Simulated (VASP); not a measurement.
A 71-atom supercell of SiC (4h) holds Si vacancy in charge state +2. It is relaxed twice: without spin polarization (closed shell, 0 μB), and spin-polarized with the total moment held at 2 μB. Open-shell states with zero total moment were not tried. Calculation: PBE GGA, VASP's PBE PAW potentials (set 64) (plane waves; VASP 6.6.1). Run with PREC = Normal, LREAL = Auto, ISYM = 0, NELECT = 282.0, EDIFF = 1E-5, 400 eV cut-off, 1×1×1 Γ-centred mesh, Gaussian smearing of 0.050 eV, potentials Si C.

The cell is charged, with a uniform compensating background. The supercell is sampled at Γ alone, which is coarse: total energies, pressure and levels can be off, energies of defects by several tenths of an eV.

**Question.** Which spin state lies lower, and by how much?

**Answer.** The state with 0 μB lies lower, by 0.31 eV.

The cell is a supercell with a defect, built from SiC (4h).
